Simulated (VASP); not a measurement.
# TeAs (Fm-3m) in VASP: further runs, part 2 of 2

VASP 6.6.1. Earlier steps stand in the parts before.

## (4) Single point, r2SCAN

This run uses another cell than the first one, of 22.83 Å³/atom.

The input, POSCAR:

```
TeAs
1.0
    0.0000000000      2.8368848802      2.8368848802
    2.8368848802      0.0000000000      2.8368848802
    2.8368848802      2.8368848802      0.0000000000
Te As
1 1
Direct
    0.0000000000      0.0000000000      0.0000000000
    0.5000000000      0.5000000000      0.5000000000
```

The input, INCAR.step1:

```
SYSTEM = TeAs
PREC = Accurate ; ENCUT = 550
ISMEAR = 1 ; SIGMA = 0.05
LREAL = .FALSE. ; LASPH = .TRUE.
NELM = 120 ; NBANDS = 12
GGA = PE ; ALGO = Normal
EDIFF = 1E-5 ; LWAVE = .TRUE.
LCHARG = .FALSE. ; GGA_COMPAT = .FALSE.
```

The input, INCAR.step2:

```
SYSTEM = TeAs
PREC = Accurate ; ENCUT = 550
EDIFF = 1E-6 ; ISMEAR = 1
SIGMA = 0.05 ; LREAL = .FALSE.
LASPH = .TRUE. ; NELM = 120
ALGO = Normal ; ISIF = 2
LWAVE = .FALSE. ; LCHARG = .FALSE.
METAGGA = R2SCAN ; LMIXTAU = .TRUE.
NBANDS = 12 ; ISTART = 1
GGA_COMPAT = .FALSE.
```

The input, KPOINTS:

```
regular mesh
0
G
  6 6 6
  0 0 0
```

Potentials or basis: VASP PAW PBE potentials, release 64 (Te, As).

Command:

```bash
$ cat potpaw_PBE.64/Te/POTCAR potpaw_PBE.64/As/POTCAR > POTCAR
$ cp INCAR.step1 INCAR
$ mpirun -np 1 vasp_std > vasp.out
$ cp INCAR.step2 INCAR
$ mpirun -np 1 vasp_std > vasp.out
```

OUTCAR:

```text
SYSTEM = TeAs
   PREC = Accurate
   ENCUT = 550
   EDIFF = 1E-6
   ISMEAR = 1
   LREAL = .FALSE.
   LASPH = .TRUE.
   NELM = 120
   ISIF = 2
   METAGGA = R2SCAN
   ISTART = 1

 ion  position               nearest neighbor table
   1  0.000  0.000  0.000-   2 2.84   2 2.84   2 2.84   2 2.84   2 2.84   2 2.84
   2  0.500  0.500  0.500-   1 2.84   1 2.84   1 2.84   1 2.84   1 2.84   1 2.84

  LATTYP: Found a face centered cubic cell.
 ALAT       =     5.6737697604

  Lattice vectors:

 A1 = (   0.0000000000,   2.8368848802,   2.8368848802)
 A2 = (   2.8368848802,   0.0000000000,   2.8368848802)
 A3 = (   2.8368848802,   2.8368848802,   0.0000000000)

Analysis of symmetry for initial positions (statically):
=====================================================================
 Subroutine PRICEL returns:
 Original cell was already a primitive cell.

 Routine SETGRP: Setting up the symmetry group for a
 face centered cubic supercell.

 Subroutine GETGRP returns: Found 48 space group operations
 (whereof 48 operations were pure point group operations)
 out of a pool of 48 trial point group operations.

The static configuration has the point symmetry O_h .
[... 165 lines left out ...]
      4       4.8820      2.00000
      5       4.8820      2.00000
      6      10.8598      0.00000
      7      10.8598      0.00000
      8      10.8598      0.00000
      9      13.0796      0.00000
     10      13.0796      0.00000
     11      13.0796      0.00000
     12      15.3929      0.00000
[... 211 lines left out ...]
 k-point    16 :      -0.3333    0.5000    0.1667
  band No.  band energies     occupation
      1      -4.5730      2.00000
      2      -3.0754      2.00000
      3       0.6567      2.00000
      4       1.8032      2.00000
      5       4.9925      2.00000
      6       9.5300      0.00000
      7      11.7427      0.00000
      8      13.6134      0.00000
      9      14.6349      0.00000
     10      15.9497      0.00000
     11      19.5675      0.00000
     12      21.3204      0.00000

------------------------ aborting loop because EDIFF is reached ----------------------------------------

  FORCE on cell =-STRESS in cart. coord.  units (eV):
  Direction    XX          YY          ZZ          XY          YZ          ZX
  --------------------------------------------------------------------------------------
  -------------------------------------------------------------------------------------
  Total        2.8492711      2.8492711      2.8492711      0.0000000      0.0000000     -0.0000000
  in kB       99.9744952     99.9744952     99.9744952      0.0000000      0.0000000     -0.0000000
  external PRESSURE =      99.9744952 kB  Pullay stress =       0.0000000 kB

 VOLUME and BASIS-vectors are now :
 -----------------------------------------------------------------------------
  energy-cutoff  :      550.00
  volume of cell :       45.66
      direct lattice vectors                 reciprocal lattice vectors
     0.000000000  2.836884880  2.836884880    -0.176249662  0.176249662  0.176249662
     2.836884880  0.000000000  2.836884880     0.176249662 -0.176249662  0.176249662
     2.836884880  2.836884880  0.000000000     0.176249662  0.176249662 -0.176249662

 POSITION                                       TOTAL-FORCE (eV/Angst)
 -----------------------------------------------------------------------------------
      0.00000      0.00000      0.00000        -0.000000     -0.000000      0.000000
      2.83688      2.83688      2.83688         0.000000      0.000000     -0.000000
 -----------------------------------------------------------------------------------
    total drift:                                0.000000     -0.000000     -0.000000

  FREE ENERGIE OF THE ION-ELECTRON SYSTEM (eV)
  ---------------------------------------------------
  free  energy   TOTEN  =       -39.7171661292 eV

  energy  without entropy=      -39.7168931515  energy(sigma->0) =      -39.71707514
```

OUTCAR.step1:

```text
SYSTEM = TeAs
   PREC = Accurate
   ENCUT = 550
   ISMEAR = 1
   LREAL = .FALSE.
   LASPH = .TRUE.
[... 451 lines left out ...]
      0.00000      0.00000      0.00000         0.000000      0.000000     -0.000000
      2.83688      2.83688      2.83688         0.000000      0.000000      0.000000
 -----------------------------------------------------------------------------------
    total drift:                                0.000000     -0.000000     -0.000000

  FREE ENERGIE OF THE ION-ELECTRON SYSTEM (eV)
  ---------------------------------------------------
  free  energy   TOTEN  =        -7.4522976964 eV

  energy  without entropy=       -7.4520919043  energy(sigma->0) =       -7.45222910
```

OSZICAR.step1:

```text
N       E                     dE             d eps       ncg     rms          rms(c)
DAV:   1     0.287294036619E+02    0.28729E+02   -0.42385E+03   384   0.732E+02
DAV:   2    -0.593363003084E+01   -0.34663E+02   -0.33070E+02   512   0.116E+02
DAV:   3    -0.746686065453E+01   -0.15332E+01   -0.15274E+01   500   0.231E+01
DAV:   4    -0.747840618241E+01   -0.11546E-01   -0.11544E-01   440   0.248E+00
DAV:   5    -0.747853530588E+01   -0.12912E-03   -0.12912E-03   472   0.268E-01    0.984E+00
DAV:   6    -0.745123919362E+01    0.27296E-01   -0.90996E-02   436   0.120E+00    0.588E+00
DAV:   7    -0.745302422308E+01   -0.17850E-02   -0.39077E-02   448   0.910E-01    0.966E-01
DAV:   8    -0.745225960149E+01    0.76462E-03   -0.82213E-03   432   0.457E-01    0.201E-01
DAV:   9    -0.745229227635E+01   -0.32675E-04   -0.48143E-04   484   0.146E-01    0.503E-02
DAV:  10    -0.745229769643E+01   -0.54201E-05   -0.10489E-05   352   0.226E-02
   1 F= -.74522977E+01 E0= -.74522291E+01  d E =-.205792E-03
```

It took 21 s on 1 thread of Intel Xeon 6975P-C (Granite Rapids), shared host; peak memory 0.17 GiB.

What came out:

| Quantity | Value |
| --- | --- |
| Free energy | -39.7172 eV |
| Pressure | 10.0 GPa |
| Band gap on the k mesh | zero (an odd number of electrons rules out a gap without spin polarisation) |

Levels at points of the mesh, in eV from the Fermi level:
```
           k point  band 3  band 4  band 5  band 6  band 7  band 8
(0.00, 0.00, 0.00)   -3.62   -3.62   -3.62    2.35    2.35    2.35
(0.50, 0.00, 0.00)   -2.54   -2.54   -2.12   -2.12   -1.50   -0.67
(0.50, 0.50, 0.00)   -8.30   -5.88   -5.88    1.43    4.65    4.65
```

Caveat: the cell stands under pressure; the PAW data sets were made with another functional, which shifts forces and pressure a little; spin-orbit coupling is left out, which moves the levels of the heavy elements.

## (5) Single point, r2SCAN

This run uses another cell than the first one, of 25.46 Å³/atom.

The input, POSCAR:

```
TeAs
1.0
    0.0000000000      2.9419152953      2.9419152953
    2.9419152953      0.0000000000      2.9419152953
    2.9419152953      2.9419152953      0.0000000000
Te As
1 1
Direct
    0.0000000000      0.0000000000      0.0000000000
    0.5000000000      0.5000000000      0.5000000000
```

The input, INCAR.step1:

```
SYSTEM = TeAs
ALGO = Normal
EDIFF = 1E-5
ENCUT = 550
GGA = PE
GGA_COMPAT = .FALSE.
ISMEAR = 1
LASPH = .TRUE.
LCHARG = .FALSE.
LREAL = .FALSE.
LWAVE = .TRUE.
NBANDS = 12
NELM = 120
PREC = Accurate
SIGMA = 0.05
```

The input, INCAR.step2:

```
SYSTEM = TeAs
ALGO = Normal
EDIFF = 1E-6
ENCUT = 550
GGA_COMPAT = .FALSE.
ISIF = 2
ISMEAR = 1
ISTART = 1
LASPH = .TRUE.
LCHARG = .FALSE.
LMIXTAU = .TRUE.
LREAL = .FALSE.
LWAVE = .FALSE.
METAGGA = R2SCAN
NBANDS = 12
NELM = 120
PREC = Accurate
SIGMA = 0.05
```

The input, KPOINTS:

```
k-points
0
G
  6 6 6
  0 0 0
```

Command:

```bash
$ cat potpaw_PBE.64/Te/POTCAR potpaw_PBE.64/As/POTCAR > POTCAR
$ cp INCAR.step1 INCAR
$ mpirun -np 1 vasp_std > vasp.out
$ cp INCAR.step2 INCAR
$ mpirun -np 1 vasp_std > vasp.out
```

Run time: 20 s. Hardware: 1 thread of Intel Xeon 6975P-C (Granite Rapids), shared host; peak memory 0.18 GiB.

It converged, with:

| Quantity | Value |
| --- | --- |
| Free energy | -39.8643 eV |
| Pressure | -0.1 GPa |
| Band gap on the k mesh | zero (an odd number of electrons rules out a gap without spin polarisation) |

Levels at points of the mesh, in eV from the Fermi level:
| k point | band 1 | band 2 | band 3 | band 4 | band 5 | band 6 | band 7 | band 8 | band 9 | band 10 |
| --- | --- | --- | --- | --- | --- | --- | --- | --- | --- | --- |
| (0.00, 0.00, 0.00) | -15.25 | -7.17 | -3.05 | -3.05 | -3.05 | 2.33 | 2.33 | 2.33 | 5.13 | 5.13 |
| (0.50, 0.00, 0.00) | -12.63 | -12.13 | -2.04 | -2.04 | -1.57 | -1.57 | -1.36 | -0.55 | 8.84 | 9.34 |
| (0.50, 0.50, 0.00) | -12.75 | -10.05 | -7.11 | -5.00 | -5.00 | 2.24 | 4.24 | 4.24 | 6.07 | 9.38 |

Caveat: the PAW data sets were made with another functional, which shifts forces and pressure a little; spin-orbit coupling is left out, which moves the levels of the heavy elements.

## (6) Overview

```csv
cell,gap on the mesh (eV),pressure (GPa)
"a = 3.837 Å, angles 60.0°, 2 atoms",none,30.2
"a = 3.912 Å, angles 60.0°, 2 atoms",none,20.1
"a = 4.012 Å, angles 60.0°, 2 atoms",none,10.0
"a = 4.160 Å, angles 60.0°, 2 atoms",none,-0.1
```

Alike in all rows: task single point; level r2SCAN; potentials or basis VASP PAW PBE potentials, release 64 (Te, As); no spin polarisation; k mesh 6 × 6 × 6; cutoff (eV) 550; smearing methfessel-paxton 0.05 eV.

Caveats: the PAW data sets were made with another functional, which shifts forces and pressure a little; spin-orbit coupling is left out, which moves the levels of the heavy elements; the cell stands under pressure (at least some runs).

Total energies depend on the potentials used, so only differences within one code and one set of settings carry meaning.
